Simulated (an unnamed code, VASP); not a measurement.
# SiC (wurtzite SiC, size series): VASP beside the unnamed code, part 2 of 2

One calculation is typed for both programs; each brings its own data sets. How far apart do they land? Of the first pair: The structure shown is the start of the unnamed-code relaxation below; VASP solves that cell, so the two are compared at the walk's first step.

VASP 6.6.1 and the unnamed code.

So far: Starting point; the unnamed code: relaxation, PBE.

### 3. VASP: single point, PBE, start cell, pair 1

Level of this step: PBE; plane waves and PAW (Si, C) (VASP).

The same cell, functional and mesh now go to VASP, with its own data sets.

Lines of VASP's logs that name or quote its potential files are left out.

File INCAR:

```
SYSTEM = SiC
PREC = Accurate
ENCUT = 520
EDIFF = 1E-06
NELM = 120
ISMEAR = 0
SIGMA = 0.01
LREAL = Auto
ALGO = Normal
GGA = PE
NBANDS = 200
LORBIT = 11
LWAVE = .FALSE.
LCHARG = .FALSE.
ISIF = 2
LASPH = .TRUE.
GGA_COMPAT = .FALSE.
EFERMI = MIDGAP
NCORE = 2
```

File POSCAR:

```
SiC
1.0
    9.2280000000      0.0000000000      0.0000000000
   -4.6140000000      7.9916800000      0.0000000000
    0.0000000000      0.0000000000     10.0960000000
Si C
36 36
Direct
    0.0120068243      0.0042043725      0.0020404120
    0.1092241086      0.2277243333      0.2540213946
    0.0013175250      0.0057559862      0.4923435024
    0.1282822893      0.2478953111      0.7515352615
    0.0179099474      0.3378138264      0.0103110143
    0.1102913918      0.5472191079      0.2533775753
    0.0032558245      0.3486876351      0.5063193344
    0.0957845027      0.5493713462      0.7598355784
    0.9939996730      0.6819091856      0.0000693344
    0.1054000035      0.8875230239      0.2675812203
    0.0143245899      0.6843492232      0.4938094295
    0.0987150582      0.8874604589      0.7375396197
    0.3347999632      0.0043420157      0.9892135499
    0.4223407100      0.2101560623      0.2592214739
    0.3104371597      0.9894915712      0.5011588748
    0.4606920816      0.2447044927      0.7649167987
    0.3270275857      0.3521912789      0.9990590333
    0.4285388939      0.5526998078      0.2683339937
    0.3202509598      0.3285166573      0.4872424723
    0.4408321930      0.5539010571      0.7597464342
    0.3359541758      0.6713231761      0.9962163233
    0.4506484810      0.8973957916      0.2472266244
    0.3507540463      0.6713607151      0.4984647385
    0.4684337472      0.9005866101      0.7549821712
    0.6603239592      0.9966990670      0.9907091918
    0.7773151700      0.2193030752      0.2561905705
    0.6680166507      0.0247632538      0.5003763867
    0.7660667769      0.2102436534      0.7568442948
    0.6630460206      0.3345229038      0.9992274168
    0.7693576024      0.5476445503      0.2536152932
    0.6631349824      0.3316449107      0.5000000000
    0.7763316902      0.5609208577      0.7585083201
    0.6625980855      0.6625390406      0.0022781300
    0.7787791053      0.8920402218      0.2421255943
    0.6530805031      0.6441323977      0.5142234548
    0.7709501683      0.8708556899      0.7613015055
    0.1049721571      0.2281497758      0.0648771791
    0.0066849640      0.0091219869      0.3075673534
    0.1219864049      0.2292133819      0.5602713946
    0.0022474336      0.0047549451      0.8142729794
    0.1236965985      0.5436654120      0.0646097464
    0.0012177313      0.3307189477      0.3181557052
    0.1008447246      0.5571294146      0.5580229794
    0.0075316628      0.3474863858      0.8213054675
    0.0762961008      0.8679151317      0.0623217116
    0.9947154292      0.6687329823      0.3071612520
    0.1029413350      0.8627097181      0.5733458796
    0.9891870716      0.6720239049      0.8195721078
    0.4622686791      0.2128338472      0.0610142631
    0.3369051273      0.0154660847      0.3221275753
    0.4546748875      0.2368963722      0.5750891442
    0.3489827505      0.0060062465      0.8164916799
    0.4377983107      0.5548770722      0.0717908082
    0.3321678683      0.3375260271      0.3077357369
    0.4393560698      0.5621971851      0.5628961965
    0.3136282276      0.3321329182      0.7993462758
    0.4557690543      0.9060547970      0.0598851030
    0.3207462430      0.6644660447      0.3243264659
    0.4636410173      0.8734458837      0.5682745642
    0.3314547424      0.6539801393      0.8179179873
    0.7740223116      0.2029861055      0.0528526149
    0.6728716116      0.0060813246      0.3027634707
    0.7938485515      0.2274240210      0.5695820127
    0.6716637917      0.9994394170      0.8142828843
    0.7635630956      0.5536758229      0.0565471474
    0.6606456801      0.3310442861      0.3086172742
    0.7816422093      0.5580178386      0.5702753566
    0.6621786491      0.3220599423      0.8119057052
    0.7836756947      0.8968702451      0.0664817750
    0.6765822068      0.6713482021      0.3105190174
    0.7685549824      0.8846825699      0.5682250396
    0.6673935103      0.6609248619      0.8223454834
```

File KPOINTS:

```
Automatic mesh
0
Gamma
1 1 1
0 0 0
```

Potentials, in the order of the species: Si and C (PBE family, release 64).

Launch:

```console
$ mpirun -np 8 vasp_gam
```

Numbers of over 12 decimals in the logs are rounded to 6 here.

What it wrote:

```text
[banner, memory and clock lines left out]
running    8 mpi-ranks, on    1 nodes
[...]
LDA part: xc-table for (Slater+PW92), standard interpolation
 POSCAR, INCAR and KPOINTS ok, starting setup
[...]
entering main loop
       N       E                     dE             d eps       ncg     rms          rms(c)
DAV:   1     0.169648329990E+04    0.16965E+04   -0.15118E+05   400   0.138E+03
DAV:   2    -0.404374127082E+03   -0.21009E+04   -0.19401E+04   504   0.277E+02
DAV:   3    -0.585799859979E+03   -0.18143E+03   -0.17908E+03   480   0.788E+01
DAV:   4    -0.590605979252E+03   -0.48061E+01   -0.47711E+01   488   0.141E+01
[...]
DAV:  14    -0.513009981641E+03   -0.52241E-05   -0.26962E-05   504   0.126E-02    0.112E-02
DAV:  15    -0.513009986364E+03   -0.47223E-05   -0.12947E-05   440   0.782E-03    0.434E-03
DAV:  16    -0.513009987332E+03   -0.96836E-06   -0.12487E-06   264   0.279E-03
   1 F= -.51300999E+03 E0= -.51300999E+03  d E =0.000000E+00
```

Parts of OUTCAR (step 3):

```text
 POSITION                                       TOTAL-FORCE (eV/Angst)
 -----------------------------------------------------------------------------------
      0.09140      0.03360      0.02060        -3.391228      0.414331     -0.669283
     -0.04280      1.81990      2.56460         0.405052     -0.338666     -1.040954
     -0.01440      0.04600      4.97070        -2.043235     -1.021360      2.628687
      0.04000      1.98110      7.58750        -8.482011     -6.624176     -3.034811
     -1.39340      2.69970      0.10410        -6.184925     -1.186139     -2.816196
     -1.50710      4.37320      2.55810        -1.330782      1.146422     -0.736711
     -1.57880      2.78660      5.11180         1.707716     -2.050673     -0.674162
     -1.65090      4.39040      7.67130         0.667956      3.155124     -1.759082
      6.02630      5.44960      0.00070         0.990451     -7.301260     -0.931028
     -3.12240      7.09280      2.70150         0.320489      0.372616     -3.747911
     -3.02540      5.46910      4.98550        -1.719411     -7.898029     -0.687087
     -3.18380      7.09230      7.44620         1.482577      0.878169      6.475944
      3.06950      0.03470      9.98710         0.088470     -0.984564      2.636610
      2.92770      1.67950      2.61710         3.175571      4.810686     -3.549656
[...]
-----------------------------------------------------------------------------------
    total drift:                               -0.016764     -0.059516     -0.011887

  FREE ENERGIE OF THE ION-ELECTRON SYSTEM (eV)
  ---------------------------------------------------
  free  energy   TOTEN  =      -513.0099873320 eV

  energy  without entropy=     -513.0099873320  energy(sigma->0) =     -513.00998733
```

The run ends at a pressure of 11.23 GPa, with forces up to 12 eV/Å.

### 4. Comparison

Known differences besides the potentials themselves: fixed occupations in the unnamed code, narrow Gaussian smearing in VASP; the cutoff is 420 eV in the unnamed code and 520 eV in VASP (PREC = Accurate, projectors in real space). Total energies have different zeros and are not compared.

Forces on 7 of the 72 atoms, those with the largest forces and the largest differences (eV/Å; atoms numbered as in POSCAR):

```
atom         unnamed x, y, z            VASP x, y, z
 Si4  -8.519, -6.638, -3.046  -8.482, -6.624, -3.035
 Si5  -6.196, -1.182, -2.816  -6.185, -1.186, -2.816
 Si9   0.988, -7.308, -0.934   0.990, -7.301, -0.931
Si11  -1.716, -7.925, -0.704  -1.719, -7.898, -0.687
 C45     4.131, 6.945, 3.706     4.131, 6.948, 3.693
 C47   -0.774, 6.816, -3.396   -0.779, 6.799, -3.383
 C56     9.996, 4.412, 5.310     9.973, 4.392, 5.298
```

The forces differ by 8.0 meV/Å r.m.s., which is 0.3 % of the r.m.s. force of 2.610 eV/Å (both taken over all components).

### 5. The unnamed code: relaxation, PBE

This run makes the geometry at which the two programs are then compared. The cell compared in this pair holds 758.70 Å³, against 744.55 Å³ for the pair before.

The structure compared here is the end of the unnamed-code relaxation.

This is the run of step 2 again, met here at its other cell.

### 6. VASP: single point, PBE, relaxed cell, pair 2

The same cell, functional and mesh now go to VASP, with its own data sets.

Changes to INCAR since step 3:

```diff
@@ -2,3 +2,3 @@
 PREC = Accurate
-ENCUT = 520
+ENCUT = 600
 EDIFF = 1E-06
```

File POSCAR:

```
SiC
1.0
    9.3110850000      0.0000010000      0.0000020000
   -4.6555410000      8.0636350000     -0.0000030000
    0.0000020000     -0.0000020000     10.1051220000
Si C
36 36
Direct
    0.9993977778      0.0010288889      0.0029700000
    0.1105088889      0.2232511111      0.2529700000
    0.9993977778      0.0010288889      0.5029700000
    0.1105088889      0.2232511111      0.7529700000
    0.9993977778      0.3343622222      0.0029700000
    0.1105088889      0.5565844444      0.2529700000
    0.9993977778      0.3343622222      0.5029700000
    0.1105088889      0.5565844444      0.7529700000
    0.9993977778      0.6676955556      0.0029700000
    0.1105088889      0.8899177778      0.2529700000
    0.9993977778      0.6676955556      0.5029700000
    0.1105088889      0.8899177778      0.7529700000
    0.3327311111      0.0010288889      0.0029700000
    0.4438422222      0.2232511111      0.2529700000
    0.3327311111      0.0010288889      0.5029700000
    0.4438422222      0.2232511111      0.7529700000
    0.3327311111      0.3343622222      0.0029700000
    0.4438422222      0.5565844444      0.2529700000
    0.3327311111      0.3343622222      0.5029700000
    0.4438422222      0.5565844444      0.7529700000
    0.3327311111      0.6676955556      0.0029700000
    0.4438422222      0.8899177778      0.2529700000
    0.3327311111      0.6676955556      0.5029700000
    0.4438422222      0.8899177778      0.7529700000
    0.6660644444      0.0010288889      0.0029700000
    0.7771755556      0.2232511111      0.2529700000
    0.6660644444      0.0010288889      0.5029700000
    0.7771755556      0.2232511111      0.7529700000
    0.6660644444      0.3343622222      0.0029700000
    0.7771755556      0.5565844444      0.2529700000
    0.6660644444      0.3343622222      0.5029700000
    0.7771755556      0.5565844444      0.7529700000
    0.6660644444      0.6676955556      0.0029700000
    0.7771755556      0.8899177778      0.2529700000
    0.6660644444      0.6676955556      0.5029700000
    0.7771755556      0.8899177778      0.7529700000
    0.1105088889      0.2232511111      0.0637700000
    0.9993977778      0.0010288889      0.3137700000
    0.1105088889      0.2232511111      0.5637700000
    0.9993977778      0.0010288889      0.8137700000
    0.1105088889      0.5565844444      0.0637700000
    0.9993977778      0.3343622222      0.3137700000
    0.1105088889      0.5565844444      0.5637700000
    0.9993977778      0.3343622222      0.8137700000
    0.1105088889      0.8899177778      0.0637700000
    0.9993977778      0.6676955556      0.3137700000
    0.1105088889      0.8899177778      0.5637700000
    0.9993977778      0.6676955556      0.8137700000
    0.4438422222      0.2232511111      0.0637700000
    0.3327311111      0.0010288889      0.3137700000
    0.4438422222      0.2232511111      0.5637700000
    0.3327311111      0.0010288889      0.8137700000
    0.4438422222      0.5565844444      0.0637700000
    0.3327311111      0.3343622222      0.3137700000
    0.4438422222      0.5565844444      0.5637700000
    0.3327311111      0.3343622222      0.8137700000
    0.4438422222      0.8899177778      0.0637700000
    0.3327311111      0.6676955556      0.3137700000
    0.4438422222      0.8899177778      0.5637700000
    0.3327311111      0.6676955556      0.8137700000
    0.7771755556      0.2232511111      0.0637700000
    0.6660644444      0.0010288889      0.3137700000
    0.7771755556      0.2232511111      0.5637700000
    0.6660644444      0.0010288889      0.8137700000
    0.7771755556      0.5565844444      0.0637700000
    0.6660644444      0.3343622222      0.3137700000
    0.7771755556      0.5565844444      0.5637700000
    0.6660644444      0.3343622222      0.8137700000
    0.7771755556      0.8899177778      0.0637700000
    0.6660644444      0.6676955556      0.3137700000
    0.7771755556      0.8899177778      0.5637700000
    0.6660644444      0.6676955556      0.8137700000
```

KPOINTS is that of step 3.

Launch:

```console
$ mpirun -np 8 vasp_gam
```

What it wrote:

```text
[... set-up lines as in an earlier step ...]
 entering main loop
       N       E                     dE             d eps       ncg     rms          rms(c)
DAV:   1     0.177100058388E+04    0.17710E+04   -0.16385E+05   400   0.155E+03
DAV:   2    -0.401867019509E+03   -0.21729E+04   -0.20084E+04   504   0.287E+02
DAV:   3    -0.597033030993E+03   -0.19517E+03   -0.19256E+03   488   0.809E+01
DAV:   4    -0.602204686861E+03   -0.51717E+01   -0.51448E+01   488   0.143E+01
[...]
DAV:  12    -0.533105081015E+03   -0.17121E-04   -0.92302E-05   472   0.175E-02    0.155E-02
DAV:  13    -0.533105094450E+03   -0.13436E-04   -0.94017E-06   472   0.629E-03    0.118E-02
DAV:  14    -0.533105094098E+03    0.35197E-06   -0.11085E-07   296   0.791E-04
   1 F= -.53310509E+03 E0= -.53310509E+03  d E =0.000000E+00
```

OUTCAR, selected parts (step 6):

```text
 POSITION                                       TOTAL-FORCE (eV/Angst)
 -----------------------------------------------------------------------------------
      9.30069      0.00830      0.03001         0.000000     -0.000000      0.000187
     -0.01040      1.80022      2.55629         0.000000     -0.000000      0.000187
      9.30069      0.00830      5.08258         0.000000     -0.000000      0.000187
     -0.01040      1.80021      7.60885         0.000000     -0.000000      0.000187
      7.74884      2.69618      0.03001         0.000000     -0.000000      0.000187
     -1.56224      4.48809      2.55629         0.000000     -0.000000      0.000187
      7.74884      2.69617      5.08257         0.000000     -0.000000      0.000187
     -1.56224      4.48809      7.60885         0.000000     -0.000000      0.000187
      6.19699      5.38405      0.03001         0.000000     -0.000000      0.000187
     -3.11409      7.17597      2.55629         0.000000     -0.000000      0.000187
      6.19699      5.38405      5.08257         0.000000     -0.000000      0.000187
     -3.11409      7.17597      7.60885         0.000000     -0.000000      0.000187
      3.09330      0.00830      0.03001         0.000000     -0.000000      0.000187
      3.09330      1.80022      2.55629         0.000000     -0.000000      0.000187
[...]
-----------------------------------------------------------------------------------
    total drift:                               -0.000483      0.000525     -0.064192

  FREE ENERGIE OF THE ION-ELECTRON SYSTEM (eV)
  ---------------------------------------------------
  free  energy   TOTEN  =      -533.1050940984 eV

  energy  without entropy=     -533.1050940984  energy(sigma->0) =     -533.10509410
```

The run ends at a pressure of -0.19 GPa, with forces up to 1.9e-4 eV/Å.

### 7. Comparison

What differs besides the data sets and the points named for the pairs above, as far as they apply: the cutoff is 420 eV in the unnamed code and 600 eV in VASP (PREC = Accurate, projectors in real space). Total energies have different zeros and are not compared.

The two programs side by side:

```
              quantity  unnamed  VASP  difference
        pressure (GPa)    0.00  -0.19       +0.19
gap on the k mesh (eV)   2.330  2.328      +0.002
```

A gap on the mesh is an upper bound, since the band edges may lie between its points.

### 8. What came out

```yaml
r_m_s_force_difference_single_point_pbe_start_cell_pair_1: 0.31 % of the r.m.s. force
difference_in_gap_on_the_k_mesh_single_point_pbe_relaxed_cell_pair_2: 0.0019 eV
```

What this shows: The r.m.s. force difference is 0.31 % of the r.m.s. force (single point, PBE, start cell, pair 1), within the 3 % picked in this series as the mark of a large difference. Such differences can come from data sets, numerical settings and the points named under the comparisons, not from the functional's error against experiment.

[Lines on the potential files, build, host, timing and source positions are cut from VASP's logs without a mark.]

[Logs are printed without paths, hosts, clocks, repeated set-up lines and the standing remarks that a program may print on its own settings, such as how far it seeks lower states.]

[Hosts, paths, dates, database ids (printed as entryN), source tags and the programs' standing remarks are cut or masked in the printed files.]

[VASP runs that did not converge can be left out without a line of their own.]
